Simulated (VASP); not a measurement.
Method: r2SCAN meta-GGA, VASP's PBE PAW potentials (set 64) (plane waves; VASP).

The input files of a VASP run:

**POSCAR**
```
NbTe
1
   -0.0000000000     3.1226997107     3.1226997107
    3.1226997107     0.0000000000     3.1226997107
    3.1226997107     3.1226997107     0.0000000000
Nb Te
1 1
Direct
  0.0000000000   0.0000000000   0.0000000000
  0.2500000000   0.2500000000   0.2500000000
```

KPOINTS_OPT:
```
k-points along high-symmetry lines
10
Line-mode
Reciprocal
  0.000000   0.000000   0.000000 ! GAMMA
 -0.500000  -0.500000   0.000000 ! X

 -0.500000  -0.500000   0.000000 ! X
 -0.375000  -0.375000   0.250000 ! U

 -0.375000   0.000000   0.375000 ! K
  0.000000   0.000000   0.000000 ! GAMMA

  0.000000   0.000000   0.000000 ! GAMMA
 -0.000000  -0.000000   0.500000 ! L

 -0.000000  -0.000000   0.500000 ! L
 -0.500000  -0.250000   0.250000 ! W

 -0.500000  -0.250000   0.250000 ! W
 -0.500000  -0.500000   0.000000 ! X
```

### KPOINTS
```
K-points
0
Gamma
 11 11 11
0 0 0
```

### INCAR
```
ALGO=Normal
EDIFF=1E-7
ENCUT=400
ISIF=2
ISMEAR=-5
LASPH=.TRUE.
LCHARG=.FALSE.
LMAXMIX=4
LMIXTAU=.TRUE.
LORBIT=11
LREAL=.FALSE.
LWAVE=.FALSE.
METAGGA=R2SCAN
NEDOS=601
NELM=100
PREC=Accurate
SYSTEM=NbTe
```

POTCAR, in this order: Nb_sv Te (PBE.64 set). Program: vasp_std.

Unless said otherwise, spin-orbit coupling is left out, though it shifts the bands of the heavy elements here.

Q: Estimate the energy per atom (σ→0), band gap (over mesh and band path).

A: 
| Item | Value |
|---|---|
| energy per atom (σ→0) | -2367.8 kJ/mol of atoms |
| band gap (over mesh and band path) | none (metal, semimetal or under 0.01 eV) |

File OSZICAR:
```
...
DAV:  24    -0.490808735624E+02   -0.59671E-05   -0.57069E-06  2564   0.193E-02    0.188E-02
DAV:  25    -0.490808772879E+02   -0.37256E-05   -0.34307E-06  2044   0.135E-02    0.222E-02
DAV:  26    -0.490808772731E+02    0.14787E-07   -0.20294E-06  1956   0.119E-02    0.138E-02
DAV:  27    -0.490808793400E+02   -0.20668E-05   -0.60222E-06  2346   0.190E-02    0.178E-03
DAV:  28    -0.490808794216E+02   -0.81632E-07   -0.24741E-07  1604   0.479E-03
   1 F= -.49080879E+02 E0= -.49080879E+02  d E =0.000000E+00
       N       E                     dE             ncg
       N       E                     dE             ncg
```

The structure was generated: NbTe was put into the zinc blende type (F-43m), which need not be its known phase. It was relaxed first, which changed the volume by -28 %. The electron count is odd and the run is not spin-polarised, which forces a metal.
